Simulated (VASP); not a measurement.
Input:

```xyz
16
Lattice="3.0648 0.0000 0.0000 0.0000 3.0648 0.0000 0.0000 0.0000 32.3515" Properties=species:S:1:pos:R:3 pbc="T T T"
Ti     0.0000     1.5324     8.5909
Ti     1.5324     0.0000    10.7580
Ti     0.0000     1.5324    12.9251
Ti     1.5324     0.0000    15.0922
Ti     0.0000     1.5324    17.2593
Ti     1.5324     0.0000    19.4265
Ti     0.0000     1.5324    21.5936
Ti     1.5324     0.0000    23.7607
C      0.0000     1.5324    10.7580
C      1.5324     0.0000     8.5909
C      0.0000     1.5324    15.0922
C      1.5324     0.0000    12.9251
C      0.0000     1.5324    19.4265
C      1.5324     0.0000    17.2593
C      0.0000     1.5324    23.7607
C      1.5324     0.0000    21.5936
```

Calculation: PBE GGA, VASP's PBE PAW potentials (set 64) (plane waves; VASP). Run with PREC = Normal, EDIFF = 1E-5, 450 eV cut-off, 9×9×1 Γ-centred mesh, first-order Methfessel-Paxton smearing of 0.10 eV, potentials Ti_sv C.

At this cut-off the stress carries a Pulay error, which pulls relaxed volumes low.

### Question
The ions are relaxed. Predict the relaxed structure.

### Answer

```xyz
16
Lattice="3.0648 0.0000 0.0000 0.0000 3.0648 0.0000 0.0000 0.0000 32.3515" Properties=species:S:1:pos:R:3 pbc="T T T"
Ti     3.0648     1.5324     8.6604
Ti     1.5324     0.0000    10.7752
Ti     3.0648     1.5324    12.9295
Ti     1.5324     3.0648    15.0936
Ti     3.0648     1.5324    17.2579
Ti     1.5324     3.0648    19.4220
Ti     3.0648     1.5324    21.5763
Ti     1.5324     3.0648    23.6911
C      0.0000     1.5324    10.7384
C      1.5324     0.0000     8.5415
C      0.0000     1.5324    15.0907
C      1.5324     3.0648    12.9083
C      0.0000     1.5324    19.4432
C      1.5324     3.0648    17.2608
C      3.0648     1.5324    23.8100
C      1.5324     3.0648    21.6131
```

### Question
How much energy does the relaxation gain?

### Answer
The energy (σ→0) changes by -10.7 meV/atom, in 6 ionic steps.

```csv
step,E(σ→0) (eV),max force (eV/Å),pressure (GPa),volume (Å³)
1,-147.6206,1.434,-2.25,303.87
2,-147.7886,0.203,-1.85,303.87
3,-147.7889,0.163,-1.87,303.87
4,-147.7920,0.051,-1.89,303.87
5,-147.7922,0.041,-1.89,303.87
6,-147.7924,0.017,-1.88,303.87
```

The cell is a thin slab with vacuum, built from TiC (rock salt): (100) face.
